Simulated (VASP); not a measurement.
OSZICAR of a VASP run on BBi (relaxed from the zinc blende structure, space group F-43m):

### OSZICAR
```
       N       E                     dE             d eps       ncg     rms          rms(c)
DAV:   1     0.135968975194E+03    0.13597E+03   -0.11183E+04   910   0.189E+03
DAV:   2    -0.942518185403E+00   -0.13691E+03   -0.13293E+03   935   0.408E+02
DAV:   3    -0.102867201599E+02   -0.93442E+01   -0.92821E+01  1165   0.105E+02
DAV:   4    -0.105014752174E+02   -0.21476E+00   -0.21462E+00  1072   0.173E+01
DAV:   5    -0.105076149251E+02   -0.61397E-02   -0.61393E-02  1172   0.273E+00    0.396E+00
DAV:   6    -0.977391888091E+01    0.73370E+00   -0.15823E+00  1126   0.106E+01    0.153E+00
DAV:   7    -0.973992360984E+01    0.33995E-01   -0.25311E-01  1108   0.290E+00    0.747E-01
DAV:   8    -0.973389815535E+01    0.60255E-02   -0.27051E-02  1239   0.188E+00    0.129E-01
DAV:   9    -0.973325239470E+01    0.64576E-03   -0.38339E-03  1270   0.745E-01    0.491E-02
DAV:  10    -0.973329250879E+01   -0.40114E-04   -0.31776E-04  1156   0.183E-01    0.222E-02
DAV:  11    -0.973329699032E+01   -0.44815E-05   -0.60439E-05  1251   0.102E-01    0.654E-03
DAV:  12    -0.973329591747E+01    0.10729E-05   -0.40473E-06  1070   0.189E-02    0.187E-03
DAV:  13    -0.973329600037E+01   -0.82905E-07   -0.31966E-07   595   0.487E-03
   1 F= -.85333433E+01 E0= -.85333433E+01  d E =-.853334E+01
```

### Question
Which electronic solver shows in the log?

### Answer
It is blocked Davidson (ALGO = Normal, or the opening steps of other solvers). The INCAR had ALGO = Normal.

### Question
Can the final energy be trusted as converged?

### Answer
Self-consistency was reached. It stopped with EDIFF = 1E-6, NELM = 100, NSW = 40 and EDIFFG = -0.02 after 1 ionic step (PBEsol GGA, plane waves, VASP's PBE PAW potentials (set 64)).

The structure was generated: BBi was put into the zinc blende type (F-43m), which need not be its known phase. The cell was relaxed at this level under an external pressure of 5 GPa (ISIF = 3, PSTRESS = 50), and the starting cell already met the criterion. F on the last line is therefore an enthalpy: it includes the pressure–volume term, which is why it lies above the energy of the last DAV step.
